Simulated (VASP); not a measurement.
# MnB4 (Cm) in VASP: a series of runs

The runs below take MnB4 through single point, relaxation of cell and atoms, with PBE.

Program: VASP 6.6.1. These are calculated values, not measurements. Logs are shortened: lines on timing, memory, paths and dates and some standing lists are left out, and cuts for length are marked.

### 1 The cell of the first run

It takes space group Cm (No. 8, monoclinic). Conventional cell: a = 5.478 Å, b = 5.336 Å, c = 5.268 Å, α = 90.00°, β = 92.06°, γ = 90.00°. Within 2.7 Å of Mn (site symmetry m) lie 12 B at 2.00 to 2.67 Å. Mn (site symmetry m) has 10 B at 1.94 to 2.20 Å within 2.6 Å. Within 2.3 Å of B (site symmetry 1) lie 4 B at 1.73 to 1.97 Å and 3 Mn at 2.13 to 2.20 Å. B (site symmetry 1) has 4 B at 1.71 to 1.88 Å and 3 Mn at 2.10 to 2.24 Å within 2.3 Å. B (site symmetry 1) has 4 B at 1.74 to 1.88 Å and 2 Mn at 1.94 to 2.20 Å within 2.3 Å. B (site symmetry 1) has 4 B at 1.68 to 1.97 Å and 2 Mn at 2.00 to 2.15 Å within 2.2 Å.

### 2 Single point, PBE

INCAR

```
ALGO = Normal
EDIFF = 1E-6
ENCUT = 500
GGA = PE
GGA_COMPAT = False
ISIF = 2
ISMEAR = 0
LASPH = True
LCHARG = False
LREAL = False
LWAVE = False
NBANDS = 36
NELM = 120
PREC = Accurate
SIGMA = 0.1
```

KPOINTS

```
k-points
0
Gamma
  4 4 4
```

POSCAR

```
MnB4
1.0
    2.7390869075     -2.6677543218      0.0000000000
    2.7390869075      2.6677543218      0.0000000000
   -0.1893169801      0.0000000000      5.2646232877
Mn B
2 8
Direct
    0.4785692828      0.4785692828      0.5683658748
    0.0224943984      0.0224943984      0.0599799358
    0.5319645206      0.2077047032      0.1975107351
    0.2897501354      0.9684069451      0.7036831599
    0.4894489331      0.8235676098      0.0146462585
    0.9919518516      0.6772225802      0.5202685194
    0.8235676098      0.4894489331      0.0146462585
    0.6772225802      0.9919518516      0.5202685194
    0.2077047032      0.5319645206      0.1975107351
    0.9684069451      0.2897501354      0.7036831599
```

Potentials or basis: VASP PAW PBE potentials, release 64 (Mn_pv, B).

Run with:

```sh
> cat potpaw_PBE.64/Mn_pv/POTCAR potpaw_PBE.64/B/POTCAR > POTCAR
> mpirun -np 1 vasp_std > vasp.out
```

OUTCAR:

```text
EDIFF = 1E-6
   ENCUT = 500
   GGA = PE
   ISIF = 2
   ISMEAR = 0
   LASPH = True
   LREAL = False
   NELM = 120
   PREC = Accurate

 ion  position               nearest neighbor table
   1  0.479  0.479  0.568-   6 2.00   8 2.00   4 2.10  10 2.10   6 2.15   8 2.15   9 2.20   3 2.20
                             4 2.24  10 2.24   7 2.67   5 2.67
   2  0.022  0.022  0.060-   5 1.94   7 1.94   3 2.13   9 2.13   4 2.16  10 2.16   3 2.19   9 2.19
                             7 2.20   5 2.20
   3  0.532  0.208  0.198-   9 1.73   5 1.74   7 1.87   8 1.97   2 2.13   2 2.19   1 2.20
   4  0.290  0.968  0.704-  10 1.71   8 1.79   6 1.85   5 1.88   1 2.10   2 2.16   1 2.24
   5  0.489  0.824  0.015-   3 1.74   7 1.78   9 1.87   4 1.88   2 1.94   2 2.20   1 2.67
   6  0.992  0.677  0.520-   8 1.68  10 1.79   4 1.85   9 1.97   1 2.00   1 2.15
   7  0.824  0.489  0.015-   9 1.74   5 1.78   3 1.87  10 1.88   2 1.94   2 2.20   1 2.67
   8  0.677  0.992  0.520-   6 1.68   4 1.79  10 1.85   3 1.97   1 2.00   1 2.15
   9  0.208  0.532  0.198-   3 1.73   7 1.74   5 1.87   6 1.97   2 2.13   2 2.19   1 2.20
  10  0.968  0.290  0.704-   4 1.71   6 1.79   8 1.85   7 1.88   1 2.10   2 2.16   1 2.24

  LATTYP: Found a base centered monoclinic cell.
 ALAT       =     5.4781738150
 B/A-ratio  =     0.9739575311
 C/A-ratio  =     0.9616390983
 COS(beta)  =    -0.0359369858

  Lattice vectors:

 A1 = (   2.7390869075,  -2.6677543218,   0.0000000000)
 A2 = (   2.7390869075,   2.6677543218,   0.0000000000)
 A3 = (  -0.1893169801,   0.0000000000,   5.2646232877)

Analysis of symmetry for initial positions (statically):
=====================================================================
 Subroutine PRICEL returns:
 Original cell was already a primitive cell.

 Routine SETGRP: Setting up the symmetry group for a
 base centered monoclinic supercell.

 Subroutine GETGRP returns: Found  2 space group operations
 (whereof  2 operations were pure point group operations)
 out of a pool of  4 trial point group operations.

The static configuration has the point symmetry C_1h.

Analysis of symmetry for dynamics (positions and initial velocities):
=====================================================================
 Subroutine PRICEL returns:
 Original cell was already a primitive cell.

 Routine SETGRP: Setting up the symmetry group for a
 base centered monoclinic supercell.

 Subroutine GETGRP returns: Found  2 space group operations
 (whereof  2 operations were pure point group operations)
 out of a pool of  4 trial point group operations.

The dynamic configuration has the point symmetry C_1h.

 Subroutine INISYM returns: Found  2 space group operations
 (whereof  2 operations are pure point group operations),
 and found     1 'primitive' translations

----------------------------------------------------------------------------------------

                                     Primitive cell

  volume of cell :      76.9394

  direct lattice vectors                    reciprocal lattice vectors
     2.739086907 -2.667754322  0.000000000     0.182542583 -0.187423555  0.006564270
     2.739086907  2.667754322  0.000000000     0.182542583  0.187423555  0.006564270
    -0.189316980  0.000000000  5.264623288     0.000000000  0.000000000  0.189947114

  length of vectors
     3.823546810  3.823546810  5.268026128     0.261710668  0.261710668  0.189947114

  position of ions in fractional coordinates (direct lattice)
     0.478569283  0.478569283  0.568365875
     0.022494398  0.022494398  0.059979936
     0.531964521  0.207704703  0.197510735
     0.289750135  0.968406945  0.703683160
     0.489448933  0.823567610  0.014646259
     0.991951852  0.677222580  0.520268519
     0.823567610  0.489448933  0.014646259
     0.677222580  0.991951852  0.520268519
     0.207704703  0.531964521  0.197510735
     0.968406945  0.289750135  0.703683160

  ion indices of the primitive-cell ions
   primitive index   ion index
                 1           1
                 2           2
                 3           3
                 4           4
                 5           5
                 6           6
                 7           7
                 8           8
                 9           9
                10          10

----------------------------------------------------------------------------------------

 KPOINTS: k-points

Automatic generation of k-mesh.
 Grid dimensions read from file:
 generate k-points for:    4    4    4

 Generating k-lattice:

  Cartesian coordinates                     Fractional coordinates (reciprocal lattice)
     0.045635646 -0.046855889  0.001641068     0.250000000  0.000000000  0.000000000
     0.045635646  0.046855889  0.001641068     0.000000000  0.250000000  0.000000000
     0.000000000  0.000000000  0.047486779     0.000000000  0.000000000  0.250000000

  Length of vectors
     0.065427667  0.065427667  0.047486779

  Shift w.r.t. Gamma in fractional coordinates (k-lattice)
     0.000000000  0.000000000  0.000000000

 Subroutine IBZKPT returns following result:
 ===========================================

 Found     24 irreducible k-points:

 Following reciprocal coordinates:
            Coordinates               Weight
  0.000000  0.000000  0.000000      1.000000
  0.250000 -0.000000  0.000000      4.000000
  0.500000 -0.000000  0.000000      2.000000
  0.250000  0.250000 -0.000000      2.000000
  0.500000  0.250000 -0.000000      4.000000
 -0.250000  0.250000  0.000000      2.000000
[... 16 lines left out ...]
 -0.250000  0.250000  0.500000      2.000000
  0.500000  0.500000  0.500000      1.000000
   k-points           NKPTS =     24   k-points in BZ     NKDIM =     24   number of bands    NBANDS=     36
   number of dos      NEDOS =    301   number of ions     NIONS =     10
   total plane-waves  NPLWV =  31360
   dimension x,y,z NGX =    28 NGY =   28 NGZ =   40
   dimension x,y,z NGXF=    56 NGYF=   56 NGZF=   80
   ions per type =               2   8
   NGX,Y,Z   is equivalent  to a cutoff of  12.17, 12.17, 12.62 a.u.
   NGXF,Y,Z  is equivalent  to a cutoff of  24.35, 24.35, 25.25 a.u.
 SYSTEM =  unknown system
   PREC   = accura    normal or accurate (medium, high low for compatibility)
   ISTART =      0    job   : 0-new  1-cont  2-samecut
   ICHARG =      2    charge: 1-file 2-atom 10-const
   ISPIN  =      1    spin polarized calculation?
   LNONCOLLINEAR =      F non collinear calculations
   LSORBIT =      F    spin-orbit coupling
   LASPH  =      T    aspherical Exc in radial PAW
   ENCUT  =  500.0 eV  36.75 Ry    6.06 a.u.   6.97  6.97  9.60*2*pi/ulx,y,z
   NELM   =    120;   NELMIN=  2; NELMDL= -5     # of ELM steps
   EDIFF  = 0.1E-05   stopping-criterion for ELM
   LREAL  =      F    real-space projection
   EDIFFG = 0.1E-04   stopping-criterion for IOM
   NSW    =      0    number of steps for IOM
   IBRION =     -1    ionic relax: 0-MD 1-quasi-New 2-CG
   NFREE  =      0    steps in history (QN), initial steepest desc. (CG)
   ISIF   =      2    stress and relaxation
   ISYM   =      2    0-nonsym 1-usesym 2-fastsym
   POTIM  = 0.5000    time-step for ionic-motion
   TEBEG  =    0.0;   TEEND  =   0.0 temperature during run
   PSTRESS=    0.0 pullay stress
   NELECT =      50.0000    total number of electrons
   NUPDOWN=      -1.0000    fix difference up-down
   EMIN   =  10.00;   EMAX   =-10.00  energy-range for DOS
   EFERMI =   0.00;   METHOD = LEGACY
   ISMEAR =     0;   SIGMA  =   0.10  broadening in eV -4-tet -1-fermi 0-gaus
   EFERMI_NEDOS =   21; number of points for ismear=-14 and -15
   IALGO  =     38    algorithm
   IMIX   =      4    mixing-type and parameters
     AMIX     =   0.40;   BMIX     =  1.00
     AMIX_MAG =   1.60;   BMIX_MAG =  1.00
  volume/ion in A,a.u.               =       7.69        51.92
  Fermi-wavevector in a.u.,A,eV,Ry     =   1.418018  2.679666 27.358269  2.010776
  Thomas-Fermi vector in A             =   2.539188
   LORBIT       =      0    0 simple, 1 ext, 2 COOP (PROOUT), +10 PAW based schemes
   GGA     = PE    functional components
   LHFCALC =     F    Hartree Fock is set to
   AEXX    =    0.0000 exact exchange contribution
   IVDW    =     0    specifies the selected vdW correction
   LEPSILON=     F    determine dielectric tensor
   LRPA    =     F    only Hartree local field effects (RPA)
 non-spin polarized calculation
 Gauss-broadening in eV      SIGMA  =   0.10
  energy-cutoff  :      500.00
  volume of cell :       76.94
 maximum number of plane-waves:      1968
   NGX = 13   NGY = 13   NGZ = 19

 number of electron      50.0000009 magnetization

 Free energy of the ion-electron system (eV)
  ---------------------------------------------------
  ext. energy  EPLUGINS =         0.00000000
  ---------------------------------------------------
  free energy    TOTEN  =       -71.57890875 eV

  energy without entropy =      -71.54842402  energy(sigma->0) =      -71.56366639

 E-fermi :   7.6974     XC(G=0): -12.5238

 val. band max:        7.6440469935   @ k =  -0.2500   0.2500   0.2500
 cond. band min:       7.7013412749   @ k =   0.2500  -0.0000   0.2500
 fundamental gap:      0.0572942814
 Fermi energy:         7.6974222302

 k-point     1 :       0.0000    0.0000    0.0000
  band No.  band energies     occupation
      1     -40.4802      2.00000
      2     -40.3948      2.00000
      3     -40.3197      2.00000
      4     -40.2747      2.00000
      5     -39.9639      2.00000
      6     -39.9242      2.00000
[... 28 lines left out ...]
     35      13.3699      0.00000
     36      14.6965      0.00000

 k-point     2 :       0.2500   -0.0000    0.0000
  band No.  band energies     occupation
      1     -40.4811      2.00000
      2     -40.3957      2.00000
      3     -40.3204      2.00000
      4     -40.2753      2.00000
      5     -39.9640      2.00000
      6     -39.9246      2.00000
[... 850 lines left out ...]
 k-point    24 :       0.5000    0.5000    0.5000
  band No.  band energies     occupation
      1     -40.4839      2.00000
      2     -40.3986      2.00000
      3     -40.3224      2.00000
      4     -40.2771      2.00000
      5     -39.9644      2.00000
      6     -39.9255      2.00000
[... 28 lines left out ...]
     35      15.0091      0.00000
     36      15.1489      0.00000

------------------------ aborting loop because EDIFF is reached ----------------------------------------

  FORCE on cell =-STRESS in cart. coord.  units (eV):
  Direction    XX          YY          ZZ          XY          YZ          ZX
  --------------------------------------------------------------------------------------
  -------------------------------------------------------------------------------------
  Total       -2.3285675      0.9928983      0.0389961      0.0000000      0.0000000      1.3626925
  in kB      -48.4898094     20.6759951      0.8120498      0.0000000      0.0000000     28.3765444
  external PRESSURE =      -9.0005882 kB  Pullay stress =       0.0000000 kB

 VOLUME and BASIS-vectors are now :
 -----------------------------------------------------------------------------
  energy-cutoff  :      500.00
  volume of cell :       76.94
      direct lattice vectors                 reciprocal lattice vectors
     2.739086907 -2.667754322  0.000000000     0.182542583 -0.187423555  0.006564270
     2.739086907  2.667754322  0.000000000     0.182542583  0.187423555  0.006564270
    -0.189316980  0.000000000  5.264623288     0.000000000  0.000000000  0.189947114

 POSITION                                       TOTAL-FORCE (eV/Angst)
 -----------------------------------------------------------------------------------
      2.51408      0.00000      2.99223        -0.250022     -0.000000      0.546232
      0.11187      0.00000      0.31577        -0.600922     -0.000000      0.976002
      1.98863     -0.86505      1.03982         0.268113      0.376248      0.629546
      3.31298      1.81049      3.70463         0.068060      0.167292      0.030983
      3.59369      0.89135      0.07711        -0.066490     -1.658993     -0.722856
      4.47352     -0.83962      2.73902         0.155789     -0.413192     -0.698790
      3.59369     -0.89135      0.07711        -0.066490      1.658993     -0.722856
      4.47352      0.83962      2.73902         0.155789      0.413192     -0.698790
      1.98863      0.86505      1.03982         0.268113     -0.376248      0.629546
      3.31298     -1.81049      3.70463         0.068060     -0.167292      0.030983
 -----------------------------------------------------------------------------------
    total drift:                                0.000178      0.000000     -0.000350

  FREE ENERGIE OF THE ION-ELECTRON SYSTEM (eV)
  ---------------------------------------------------
  free  energy   TOTEN  =       -71.5789087539 eV

  energy  without entropy=      -71.5484240174  energy(sigma->0) =      -71.56366639
```

Wall time 1.8 min (1 thread of Intel Xeon 8259CL, shared host); peak memory 0.2 GiB.

What came out:

* Free energy: -71.5789 eV
* Pressure: -0.9 GPa
* Largest force: 1.811 eV/Å
* Band gap on the k mesh: zero (bands 25 and 26 overlap by 0.94 eV)

Forces in eV/Å, atoms in the order of the input:
```
Mn  -0.250  0.000  0.546
Mn  -0.601  0.000  0.976
B    0.268  0.376  0.630
B    0.068  0.167  0.031
B   -0.066 -1.659 -0.723
B    0.156 -0.413 -0.699
B   -0.066  1.659 -0.723
B    0.156  0.413 -0.699
B    0.268 -0.376  0.630
B    0.068 -0.167  0.031
```

Caveat: the k points lie up to 0.41 Å⁻¹ apart, too coarse for converged energies and pressures of a metal; the run has no spin polarisation; forces of over 1 eV/Å act on the atoms, so gaps and moduli don't describe the material at rest.

### 3 Relaxation of cell and atoms, PBE

INCAR

```
PREC = Accurate ; ENCUT = 500
EDIFF = 1E-7 ; ISMEAR = 0
SIGMA = 0.1 ; LREAL = False
LASPH = True ; NELM = 120
ALGO = Normal ; ISIF = 3
LWAVE = False ; LCHARG = False
GGA = PE ; IBRION = 2
NSW = 90 ; EDIFFG = -0.04
GGA_COMPAT = False ; NELMIN = 4
```

KPOINTS

```
regular mesh
0
Gamma
  4 4 4
```

POSCAR is that of step 2.

Potentials or basis: VASP PAW PBE potentials, release 64 (Mn_pv, B).

Run with:

```sh
> cat potpaw_PBE.64/Mn_pv/POTCAR potpaw_PBE.64/B/POTCAR > POTCAR
> mpirun -np 1 vasp_std > vasp.out
```

It took 20 min on 1 thread of Intel Xeon 8259CL, shared host; peak memory 0.2 GiB.

Results (log left out):

```yaml
Free_energy: -72.0458 eV
Relaxed_volume: 7.47 Å³/atom
Relaxed_cell: a = 3.797 Å, b = 3.797 Å, c = 5.181 Å, α = 89.98°, β = 89.98°, γ = 89.73°
Space_group_after_relaxing_to_0.1_Å: Cmce (No. 64)
Energy_gained_by_relaxing: 46.7 meV/atom
Ionic_steps: 21
Pressure_after_relaxing: 0.1 GPa
Largest_force_after_relaxing: 0.027 eV/Å
Band_gap_on_the_k_mesh: zero (bands 25 and 26 overlap by 0.94 eV)
```

Forces in eV/Å, atoms in the order of the input:
```
Mn   0.004  0.000  0.020
Mn  -0.001  0.000  0.027
B   -0.012 -0.010 -0.011
B    0.008  0.005 -0.009
B    0.005  0.011 -0.005
B   -0.002  0.003  0.001
B    0.005 -0.011 -0.005
B   -0.002 -0.003  0.001
B   -0.012  0.010 -0.011
B    0.008 -0.005 -0.009
```

Stress tensor (GPa, compression positive):
```
 0.05  0.00 -0.06
 0.00  0.14  0.00
-0.06  0.00  0.00
```

The path:
| step | energy change (eV) | largest force (eV/Å) | pressure (GPa) | volume (Å³) |
| --- | --- | --- | --- | --- |
| 1 | 0.0000 | 1.8109 | -0.91 | 76.94 |
| 2 | -0.2151 | 1.4946 | -2.12 | 76.44 |
| 3 | -0.2311 | 0.8166 | -2.18 | 76.55 |
| 4 | -0.3600 | 0.5024 | 0.23 | 75.30 |
| 5 | -0.3910 | 0.4331 | 2.50 | 74.33 |
| 6 | -0.4237 | 0.2239 | -1.66 | 75.22 |
| 7 | -0.4238 | 0.2296 | -1.55 | 75.19 |
| 8 | -0.4389 | 0.1456 | 0.31 | 74.70 |
| 9 | -0.4389 | 0.1431 | 0.28 | 74.71 |
| 10 | -0.4457 | 0.1464 | 0.03 | 74.65 |
| 11 | -0.4457 | 0.1463 | 0.04 | 74.65 |
| 12 | -0.4510 | 0.1047 | 0.08 | 74.64 |
| 13 | -0.4534 | 0.2522 | 0.16 | 74.62 |
| 14 | -0.4568 | 0.1841 | 0.09 | 74.65 |
| 15 | -0.4608 | 0.1596 | -0.11 | 74.73 |
| 16 | -0.4642 | 0.0857 | 0.00 | 74.72 |
| 17 | -0.4660 | 0.0799 | 0.08 | 74.71 |
| 18 | -0.4660 | 0.0810 | 0.09 | 74.70 |
| 19 | -0.4667 | 0.0525 | -0.11 | 74.74 |
| 20 | -0.4667 | 0.0481 | -0.16 | 74.75 |
| 21 | -0.4669 | 0.0269 | 0.06 | 74.69 |

Final structure:
```
Mn B
1.0
     2.69071   -2.67840    0.04856
     2.69071    2.67840    0.04856
    -0.09116    0.00000    5.17996
Mn B
2 8
Direct
  0.49595 0.49595 0.59812
  0.00018 0.00018 0.09794
  0.51663 0.19937 0.20260
  0.29697 0.97946 0.70256
  0.48302 0.80006 0.99861
  0.01331 0.69613 0.49848
  0.80006 0.48302 0.99861
  0.69613 0.01331 0.49848
  0.19937 0.51663 0.20260
  0.97946 0.29697 0.70256
```

Levels at points of the mesh, in eV from the Fermi level:
| k point | band 23 | band 24 | band 25 | band 26 | band 27 | band 28 |
| --- | --- | --- | --- | --- | --- | --- |
| (0.00, 0.00, 0.00) | -1.27 | -0.75 | -0.14 | 0.48 | 1.87 | 1.99 |
| (0.50, 0.00, 0.00) | -0.58 | -0.52 | 0.15 | 0.20 | 1.56 | 1.66 |
| (0.50, 0.50, 0.00) | -0.48 | -0.18 | 0.36 | 0.36 | 0.57 | 2.00 |
| (0.00, 0.00, 0.50) | -0.34 | -0.34 | 0.32 | 0.33 | 0.68 | 0.69 |
| (0.50, 0.00, 0.50) | -0.89 | -0.89 | -0.58 | -0.58 | 2.23 | 2.24 |
| (0.50, 0.50, 0.50) | -0.64 | -0.64 | 0.01 | 0.01 | 1.70 | 1.71 |

Caveat: the k points lie up to 0.41 Å⁻¹ apart in the final cell, too coarse for converged energies and pressures of a metal; the run has no spin polarisation. Spin polarisation is off, so any magnetic state and its effect on volume and gap are missing.
